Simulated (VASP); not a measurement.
These are PBE GGA, VASP's PBE PAW potentials (set 64) (plane waves; VASP) values and carry that method's errors.

VASP ran on this input.

**INCAR**
```
ALGO  =  Normal
EDIFF  =  1E-7
ENCUT  =  520
GGA  =  PE
ICHARG  =  11
ISMEAR  =  0
ISPIN  =  2
LASPH  =  .TRUE.
LCHARG  =  .FALSE.
LMAXMIX  =  4
LORBIT  =  11
LREAL  =  .FALSE.
LWAVE  =  .FALSE.
MAGMOM  =  3.2 3.2 -0.1 -0.1
NELM  =  100
PREC  =  Accurate
SIGMA  =  0.05
SYSTEM  =  MnSb
```

File KPOINTS:
```
k-points along high-symmetry lines
10
Line-mode
Reciprocal
  0.000000   0.000000   0.000000 ! GAMMA
 -0.000000   0.500000   0.000000 ! M

 -0.000000   0.500000   0.000000 ! M
 -0.333333   0.666667   0.000000 ! K

 -0.333333   0.666667   0.000000 ! K
  0.000000   0.000000   0.000000 ! GAMMA

  0.000000   0.000000   0.000000 ! GAMMA
  0.000000   0.000000   0.500000 ! A

  0.000000   0.000000   0.500000 ! A
 -0.000000   0.500000   0.500000 ! L

 -0.000000   0.500000   0.500000 ! L
 -0.333333   0.666667   0.500000 ! H

 -0.333333   0.666667   0.500000 ! H
  0.000000   0.000000   0.500000 ! A

 -0.000000   0.500000   0.500000 ! L
 -0.000000   0.500000   0.000000 ! M

 -0.333333   0.666667   0.500000 ! H
 -0.333333   0.666667   0.000000 ! K
```

**POSCAR**
```
MnSb
5.6039580
  0.3647833862  -0.6318233729   0.0000000000
  0.3647833862   0.6318233729   0.0000000000
  0.0000000000   0.0000000000   1.0000000840
Mn Sb
2 2
Cart
  0.0000000000   0.0000000000   0.5000000420
  0.0000000000   0.0000000000   0.0000000000
  0.3647833862   0.2106082122   0.2500000210
  0.3647833862  -0.2106082122   0.7500000630
```

POTCAR, in this order: Mn_pv Sb (PBE.64 set). Program: vasp_std. Read from the step before: CHGCAR.

Output

OUTCAR:
```
 ion  position               nearest neighbor table
   1  0.000  0.000  0.500-   3 2.74   4 2.74   4 2.74   3 2.74   4 2.74   3 2.74   2 2.80   2 2.80
  LATTYP: Found a hexagonal cell.
 ALAT       =     4.0884616200
 C/A-ratio  =     1.3706765507
 Subroutine PRICEL returns:
 Original cell was already a primitive cell.
 Subroutine GETGRP returns: Found 24 space group operations
The static configuration has the point symmetry D_3d.
 The point group associated with its full space group is D_6h.
The dynamic configuration has the point symmetry D_3d.
The overall configuration has the point symmetry D_3d.
 Subroutine INISYM returns: Found 24 space group operations
   k-points           NKPTS =     90   k-points in BZ     NKDIM =     90   number of bands    NBANDS=     25
   number of dos      NEDOS =    301   number of ions     NIONS =      4
   total plane-waves  NPLWV =  37800
   dimension x,y,z NGX =    30 NGY =   30 NGZ =   42
   dimension x,y,z NGXF=    60 NGYF=   60 NGZF=   84
   ions per type =               2   2
   PREC   = accura    normal or accurate (medium, high low for compatibility)
   ISTART =      0    job   : 0-new  1-cont  2-samecut
   ICHARG =     11    charge: 1-file 2-atom 10-const
   ISPIN  =      2    spin polarized calculation?
   LNONCOLLINEAR =      F non collinear calculations
   LSORBIT =      F    spin-orbit coupling
   INIWAV =      1    electr: 0-lowe 1-rand  2-diag
   ENCUT  =  520.0 eV  38.22 Ry    6.18 a.u.   7.60  7.60 10.42*2*pi/ulx,y,z
   NELM   =    100;   NELMIN=  2; NELMDL= -5     # of ELM steps
   EDIFF  = 0.1E-06   stopping-criterion for ELM
   LREAL  =      F    real-space projection
   NLSPLINE    = F    spline interpolate recip. space projectors
   LMAXMIX     =    4 max onsite mixed and CHGCAR
   VOSKOWN=      0    Vosko Wilk Nusair interpolation
   EDIFFG = 0.1E-05   stopping-criterion for IOM
   NSW    =      0    number of steps for IOM
   NBLOCK =      1;   KBLOCK =      1    inner block; outer block
   IBRION =     -1    ionic relax: 0-MD 1-quasi-New 2-CG
   NFREE  =      0    steps in history (QN), initial steepest desc. (CG)
   ISIF   =      2    stress and relaxation
   ISYM   =      2    0-nonsym 1-usesym 2-fastsym
...
```

**OSZICAR**
```
       N       E                     dE             d eps       ncg     rms          rms(c)
DAV:   1     0.302878943132E+03    0.30288E+03   -0.19644E+04 10296   0.145E+03
DAV:   2    -0.111222288822E+02   -0.31400E+03   -0.30438E+03  9460   0.395E+02
DAV:   3    -0.255944182815E+02   -0.14472E+02   -0.13900E+02 10671   0.936E+01
DAV:   4    -0.258958403849E+02   -0.30142E+00   -0.30042E+00  9809   0.130E+01
DAV:   5    -0.259030384438E+02   -0.71981E-02   -0.71976E-02 10341   0.227E+00
DAV:   6    -0.259033894264E+02   -0.35098E-03   -0.35098E-03 10555   0.449E-01
DAV:   7    -0.259034015485E+02   -0.12122E-04   -0.12122E-04 10981   0.685E-02
DAV:   8    -0.259034017695E+02   -0.22095E-06   -0.22017E-06 10535   0.890E-03
DAV:   9    -0.259034017712E+02   -0.17135E-08   -0.21663E-08  6032   0.117E-03
   1 F= -.25903402E+02 E0= -.25900059E+02  d E =-.668544E-02  mag=     6.3808
```

File OUTCAR:
```



 magnetization (x)

# of ion       s       p       d       tot
------------------------------------------
    1        0.037   0.026   3.093   3.155
    2        0.037   0.026   3.093   3.155
    3        0.013  -0.129   0.005  -0.110
    4        0.013  -0.129   0.005  -0.110
--------------------------------------------------
tot          0.100  -0.205   6.195   6.090
```
(Selected blocks of OUTCAR.)

File OUTCAR:
```
 val. band max:        8.5806265230   @ k =   0.0000   0.0556   0.0000

 cond. band min:       8.5825940952   @ k =  -0.3333   0.6667   0.4444



 spin component 1

 k-point     1 :       0.0000    0.0000    0.0000
  band No.  band energies     occupation
      1     -41.4748      1.00000
      2     -41.4748      1.00000
      3     -41.4639      1.00000
      4     -41.4639      1.00000
      5     -41.2082      1.00000
      6     -41.0960      1.00000
      7      -3.5497      1.00000
      8      -0.1936      1.00000
      9       2.5262      1.00000
     10       4.3512      1.00000
     11       4.3512      1.00000
     12       5.1074      1.00000
     13       5.4253      1.00000
     14       5.4253      1.00000
     15       5.7880      1.00000
     16       5.7880      1.00000
     17       6.6558      1.00000
     18       6.6558      1.00000
     19       8.1801      1.00000
     20       8.8771      0.00000
     21       8.8771      0.00000
     22      10.8355      0.00000
     23      10.8355      0.00000
     24      11.2808      0.00000
     25      11.4087      0.00000

 k-point     2 :       0.0000    0.0556    0.0000
  band No.  band energies     occupation
      1     -41.4749      1.00000
      2     -41.4748      1.00000
      3     -41.4640      1.00000
      4     -41.4639      1.00000
      5     -41.2082      1.00000
      6     -41.0960      1.00000
      7      -3.5151      1.00000
      8      -0.1957      1.00000
      9       2.5665      1.00000
     10       4.3547      1.00000
     11       4.3621      1.00000
     12       5.0991      1.00000
     13       5.4051      1.00000
     14       5.4125      1.00000
     15       5.7663      1.00000
     16       5.7965      1.00000
     17       6.6491      1.00000
     18       6.6556      1.00000
     19       8.1691      1.00000
     20       8.5806      0.50847
     21       8.7589      0.00000
     22      10.4938      0.00000
...
```

The density is held fixed in this step, so its total energy and stress have no physical meaning. Unless said otherwise, spin-orbit coupling is left out, though it shifts the bands of the heavy elements here.

The compound is MnSb in the NiAs type structure. It was relaxed first, which changed the volume by -5 %.
